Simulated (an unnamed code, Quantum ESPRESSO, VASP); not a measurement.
# Code comparison for Sr₂CoCl₂O₂ (I4/mmm, 7 atoms in the cell)

Self-consistent single point, at a second geometry (lattice scaled by 0.98). First geometry:

```yaml
crystal:
  lattice:
    - [-2.04105, 2.04105, 7.70479]
    - [2.04105, -2.04105, 7.70479]
    - [2.04105, 2.04105, -7.70479]
  atoms:
    - { symbol: Sr, position: [0.39250, 0.39250, 0.00000] }
    - { symbol: Sr, position: [0.60750, 0.60750, 0.00000] }
    - { symbol: Co, position: [0.00000, 0.00000, 0.00000] }
    - { symbol: Cl, position: [0.82020, 0.82020, 0.00000] }
    - { symbol: Cl, position: [0.17980, 0.17980, 0.00000] }
    - { symbol: O, position: [0.00000, 0.50000, 0.50000] }
    - { symbol: O, position: [0.50000, 0.00000, 0.50000] }
```
(All runs started spin-polarised and, with one Co atom in the cell, ended ferromagnetic; no antiferromagnetic order was tried.)

Shared settings, as the unnamed code writes them: kpoints.mp_grid.grid = 4 4 4; scf.occupations.method = fermi_dirac; scf.occupations.width = 0.05 eV. Potentials and cutoffs stand in the table.

```tsv
code	model	ΔF from the first geometry (meV/atom)	pressure (GPa)	largest force (eV/Å)	size of the net moment (μB/atom)	cutoff
VASP	LDA (PZ), VASP's LDA PAW potentials (set 64)	-48.7	-7.25	0.016	0.27	400 eV
Quantum ESPRESSO	LDA (PZ), GBRV 1.5 ultrasoft (LDA) pseudopotentials	-48.2	-5.41	0.066	0.32	50 Ry
unnamed code	LDA (PW92), PAW files made with PBE	-48.8	-5.59	0.085	0.32	420 eV
```

For VASP (by 1.5 GPa) the energy change implies a higher mean pressure, against the two pressures, than for the other programs: a sign of finite-basis (Pulay) stress.

On the unnamed code's run: with one magnetic atom in the cell only a parallel order is possible.

The spread over the programs that give each value: ΔF from the first geometry within 0.6 meV/atom; pressure within 1.84 GPa; largest force within 0.069 eV/Å; size of the net moment within 0.05 μB/atom.

The unnamed code's pressure is given at a fixed set of plane waves, as the other plane-wave codes print theirs; with its correction for the finite basis it is -5.39 GPa (the shift of 0.20 GPa shows how far the cutoff is from converged). The same LDA comes in different parametrisations, which differ slightly. In the pressure, VASP (by 1.66) lies more than 1 GPa from the median of the plane-wave programs.

The shared mesh is coarse (it stands for a supercell whose shortest vector is 16 Å), so the values are not converged in it.

VASP's run is marked for a possible Pulay error in its stress at this cutoff; no cutoff test was made.

The starting cell comes from a database of computed structures (which also holds hypothetical and non-ambient phases and stackings), without a prior relaxation at this level. Its lattice was rescaled by a random factor within 2.5 % of one. For this run, on top of that: lattice scaled by 0.98.

Left out of this page: Elk and SIESTA (not drawn, or without a comparable value).

Keys are those of the unnamed code.
